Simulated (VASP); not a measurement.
# FeAgRu2 (a cell with a defect) in VASP: density of states with PBE

Aim: the density of states of FeAgRu2 (a cell with a defect) with PBE.

Everything below comes from runs of VASP 6.6.1. Logs are shortened: lines on timing, memory, paths and dates and some standing lists are left out, and cuts for length are marked.

### Step 1. Starting point

The cell holds a defect, 4 atoms: a = 4.246 Å, b = 4.298 Å, c = 4.270 Å, α = 60.03°, β = 59.27°, γ = 59.47°.

The cell was built by a generator and needn't be a form met in nature.

### Step 2. Density of states, PBE

Input file POSCAR:

```
FeAgRu2
1.0
    0.0421840000      3.0017150000      3.0029390000
    3.0308070000     -0.0029590000      3.0480830000
    3.0110050000      3.0270560000      0.0168420000
Fe Ag Ru
1 1 2
Direct
    0.9824610000      0.0118730000      0.0159140000
    0.5468490000      0.4532760000      0.4999490000
    0.1905120000      0.2611770000      0.2901380000
    0.7781960000      0.7522410000      0.7750050000
```

Input file INCAR.step1:

```
PREC = Accurate ; ENCUT = 520
EDIFF = 1E-6 ; ISMEAR = -1
SIGMA = 0.1 ; LREAL = F
LASPH = T ; NELM = 100
ALGO = Normal ; ISIF = 2
LWAVE = F ; LCHARG = T
LMAXMIX = 4 ; GGA = PE
NBANDS = 32
```

Input file KPOINTS.step1:

```
Automatic mesh
0
Gamma
  5 5 5
  0.5 0 0.5
```

Input file INCAR.step2:

```
PREC = Accurate ; ENCUT = 520
EDIFF = 1E-6 ; ISMEAR = -5
SIGMA = 0.1 ; LREAL = F
LASPH = T ; NELM = 100
ALGO = Normal ; ISIF = 2
LWAVE = F ; LCHARG = F
LMAXMIX = 4 ; GGA = PE
LORBIT = 11 ; NEDOS = 1001
ICHARG = 11
```

Input file KPOINTS.step2:

```
Automatic mesh
0
Gamma
  8 8 8
```

Potentials or basis: VASP PAW PBE potentials, release 64 (Fe, Ag, Ru_pv).

The run is started by

```console
cat potpaw_PBE.64/Fe/POTCAR potpaw_PBE.64/Ag/POTCAR potpaw_PBE.64/Ru_pv/POTCAR > POTCAR
cp INCAR.step1 INCAR
cp KPOINTS.step1 KPOINTS
mpirun -np 1 vasp_std > vasp.out
cp INCAR.step2 INCAR
cp KPOINTS.step2 KPOINTS
mpirun -np 1 vasp_std > vasp.out
```

OUTCAR:

```text
PREC = Accurate
   ENCUT = 520
   EDIFF = 1E-6
   ISMEAR = -5
   LREAL = F
   LASPH = T
   NELM = 100
   ISIF = 2
   GGA = PE
   LORBIT = 11
   ICHARG = 11

 ion  position               nearest neighbor table
   1  0.982  0.012  0.016-   4 2.47   3 2.53   3 2.56   4 2.60   3 2.64   4 2.65   3 2.72   4 2.74
                             2 2.78   2 2.88   2 3.02   2 3.04   2 3.17   2 3.23
   2  0.547  0.453  0.500-   3 2.21   4 2.46   4 2.53   4 2.65   3 2.68   3 2.76   1 2.78   4 2.82
                             3 2.84   1 2.88   1 3.02   1 3.04   1 3.17   1 3.23
   3  0.191  0.261  0.290-   2 2.21   1 2.53   1 2.56   1 2.64   2 2.68   1 2.72   2 2.76   4 2.79
                             4 2.81   2 2.84   4 2.95   4 3.08   4 3.24   4 3.26
   4  0.778  0.752  0.775-   2 2.46   1 2.47   2 2.53   1 2.60   1 2.65   2 2.65   1 2.74   3 2.79
                             3 2.81   2 2.82   3 2.95   3 3.08   3 3.24   3 3.26

  LATTYP: Found a triclinic cell.
 ALAT       =     7.3001752395
 B/A-ratio  =     0.5816492150
 C/A-ratio  =     0.5871093380
 COS(alpha) =     0.0004519855
 COS(beta)  =     0.2901316233
 COS(gamma) =     0.8644379164

  Lattice vectors:

 A1 = (   2.9266370000,  -2.9763740000,  -5.9890360000)
 A2 = (  -0.0421840000,  -3.0017150000,  -3.0029390000)
 A3 = (  -0.0198020000,   3.0300150000,  -3.0312410000)

Analysis of symmetry for initial positions (statically):
=====================================================================
 Subroutine PRICEL returns:
 Original cell was already a primitive cell.

 Routine SETGRP: Setting up the symmetry group for a
 triclinic supercell.

 Subroutine GETGRP returns: Found  1 space group operations
 (whereof  1 operations were pure point group operations)
 out of a pool of  2 trial point group operations.

The static configuration has the point symmetry C_1 .

Analysis of symmetry for dynamics (positions and initial velocities):
=====================================================================
 Subroutine PRICEL returns:
 Original cell was already a primitive cell.

 Routine SETGRP: Setting up the symmetry group for a
 triclinic supercell.

 Subroutine GETGRP returns: Found  1 space group operations
 (whereof  1 operations were pure point group operations)
 out of a pool of  2 trial point group operations.

The dynamic configuration has the point symmetry C_1 .

 Subroutine INISYM returns: Found  1 space group operations
 (whereof  1 operations are pure point group operations),
 and found     1 'primitive' translations

[... 106 lines left out ...]
   ISIF   =      2    stress and relaxation
   ISYM   =      2    0-nonsym 1-usesym 2-fastsym
   POTIM  = 0.5000    time-step for ionic-motion
   TEBEG  =    0.0;   TEEND  =   0.0 temperature during run
   PSTRESS=    0.0 pullay stress
   NELECT =      47.0000    total number of electrons
   NUPDOWN=      -1.0000    fix difference up-down
   EMIN   =  10.00;   EMAX   =-10.00  energy-range for DOS
   EFERMI =   0.00;   METHOD = LEGACY
   ISMEAR =    -5;   SIGMA  =   0.10  broadening in eV -4-tet -1-fermi 0-gaus
   EFERMI_NEDOS =   21; number of points for ismear=-14 and -15
   IALGO  =     38    algorithm
   IMIX   =      4    mixing-type and parameters
     AMIX     =   0.40;   BMIX     =  1.00
     AMIX_MAG =   1.60;   BMIX_MAG =  1.00
  volume/ion in A,a.u.               =      13.65        92.09
  Fermi-wavevector in a.u.,A,eV,Ry     =   1.557471  2.943193 33.003858  2.425715
  Thomas-Fermi vector in A             =   2.661116
   LORBIT       =     11    0 simple, 1 ext, 2 COOP (PROOUT), +10 PAW based schemes
   GGA     = PE    functional components
   LHFCALC =     F    Hartree Fock is set to
   AEXX    =    0.0000 exact exchange contribution
   IVDW    =     0    specifies the selected vdW correction
   LEPSILON=     F    determine dielectric tensor
   LRPA    =     F    only Hartree local field effects (RPA)
 non-spin polarized calculation
 Fermi weights with tetrahedron method with Bloechl corrections
  energy-cutoff  :      520.00
  volume of cell :       54.58
 maximum number of plane-waves:      1482

 number of electron      46.9999992 magnetization

 Free energy of the ion-electron system (eV)
  ---------------------------------------------------
  ext. energy  EPLUGINS =         0.00000000
  ---------------------------------------------------
  free energy    TOTEN  =       -24.89289477 eV

  energy without entropy =      -24.89289477  energy(sigma->0) =      -24.89289477

 E-fermi :  10.2868     XC(G=0): -13.4612

 val. band max:       10.3849569148   @ k =   0.5000  -0.2500   0.2500
 cond. band min:      10.2472122898   @ k =  -0.2500  -0.2500   0.3750
 fundamental gap:     -0.1377446250
 Fermi energy:        10.2868122300

 k-point     1 :       0.0000    0.0000    0.0000
  band No.  band energies     occupation
      1     -32.5872      2.00000
      2     -32.4588      2.00000
      3     -32.3863      2.00000
      4     -32.2958      2.00000
      5     -32.2329      2.00000
      6     -32.2222      2.00000
[... 733 lines left out ...]
     27      11.2817      0.00000
     28      13.6450      0.00000

 [... further k-points ...]
[... 5 lines left out ...]
  --------------------------------------------------------------------------------------
  -------------------------------------------------------------------------------------
  Total        5.4621739      6.6242394      6.8747559     -4.9684368      3.1888592     -4.8296352
  in kB      160.3295014    194.4392512    201.7925849   -145.8369880     93.6015977   -141.7627882
  external PRESSURE =     185.5204458 kB  Pullay stress =       0.0000000 kB

 VOLUME and BASIS-vectors are now :
 -----------------------------------------------------------------------------
  energy-cutoff  :      520.00
  volume of cell :       54.58
      direct lattice vectors                 reciprocal lattice vectors
     0.042184000  3.001715000  3.002939000    -0.169039004  0.167206598  0.168243241
     3.030807000 -0.002959000  3.048083000     0.165608342 -0.165638465  0.163244556
     3.011005000  3.027056000  0.016842000     0.167785779  0.164385239 -0.166675218

 POSITION                                       TOTAL-FORCE (eV/Angst)
 -----------------------------------------------------------------------------------
      0.12535      2.99721      2.98673        -0.308854      0.058278      0.107904
      2.90221      3.15352      3.03220         5.338045     -4.036135     -3.100271
      1.67322      1.44935      1.37307        -3.720127      4.007482      3.976235
      4.64627      4.67968      4.64282        -1.309064     -0.029625     -0.983868
 -----------------------------------------------------------------------------------
    total drift:                                0.007454      0.005639      0.000037

  FREE ENERGIE OF THE ION-ELECTRON SYSTEM (eV)
  ---------------------------------------------------
  free  energy   TOTEN  =       -24.8928947661 eV

  energy  without entropy=      -24.8928947661  energy(sigma->0) =      -24.89289477

 total charge

# of ion       s       p       d       tot
------------------------------------------
    1        0.463   0.485   6.266   7.214
    2        0.590   0.605   9.136  10.331
    3        0.375   6.256   6.021  12.652
    4        0.362   6.242   5.990  12.594
--------------------------------------------------
tot          1.791  13.587  27.412  42.791
```

OUTCAR.step1:

```text
PREC = Accurate
   ENCUT = 520
   EDIFF = 1E-6
   ISMEAR = -1
   LREAL = F
   LASPH = T
[... 1076 lines left out ...]
      0.12535      2.99721      2.98673        -0.262667      0.137681      0.073732
      2.90221      3.15352      3.03220         5.345240     -4.010046     -3.079799
      1.67322      1.44935      1.37307        -3.789522      3.977511      4.063016
      4.64627      4.67968      4.64282        -1.293050     -0.105146     -1.056949
 -----------------------------------------------------------------------------------
    total drift:                                0.000032      0.000255      0.000138

  FREE ENERGIE OF THE ION-ELECTRON SYSTEM (eV)
  ---------------------------------------------------
  free  energy   TOTEN  =       -25.0548838036 eV

  energy  without entropy=      -24.7738488058  energy(sigma->0) =      -24.91436630
```

Wall time 4.5 min (1 thread of Intel Xeon Platinum 8488C (Sapphire Rapids), shared host); peak memory 0.5 GiB.

What came out:

| Item | Value |
| --- | --- |
| Valence electrons inside the program's atomic spheres | Fe 7.21; Ag 10.33; Ru 12.65, 12.59 |

States per cell in windows of 1 eV (zero at the Fermi level; states under -8 eV left out):
```
from (eV)  total  Ag2_d  Fe1_d  Ru3_d  Ru4_d  Ag2_p  Ag2_s
     -8.0   0.27   0.02   0.00   0.01   0.00   0.00   0.05
     -7.0   7.42   4.73   0.10   0.75   0.45   0.03   0.11
     -6.0   4.02   2.57   0.08   0.18   0.26   0.01   0.17
     -5.0   2.25   0.23   0.19   0.35   0.40   0.10   0.19
     -4.0   3.61   0.25   0.53   0.92   0.84   0.18   0.02
     -3.0   5.95   0.60   1.55   1.21   1.41   0.13   0.02
     -2.0   5.48   0.62   1.38   1.20   1.27   0.08   0.02
     -1.0   6.30   0.35   2.36   1.44   1.37   0.07   0.02
      0.0   6.59   0.26   2.39   1.68   1.67   0.06   0.04
      1.0   1.50   0.08   0.44   0.35   0.35   0.04   0.01
      2.0   0.49   0.03   0.11   0.09   0.09   0.02   0.01
      3.0   0.27   0.02   0.05   0.04   0.04   0.02   0.00
      4.0   0.17   0.01   0.03   0.02   0.02   0.01   0.00
      5.0   0.09   0.01   0.01   0.01   0.01   0.01   0.00
      6.0   0.05   0.00   0.01   0.00   0.00   0.00   0.00
      7.0   0.00   0.00   0.00   0.00   0.00   0.00   0.00
```

Caveat: the k mesh is coarse (spacing up to 0.37 Å⁻¹), so the values aren't converged; tetrahedron occupations give inexact forces and stress in metals. Spin polarisation is off, so any magnetic state and its effect on volume and gap are missing.
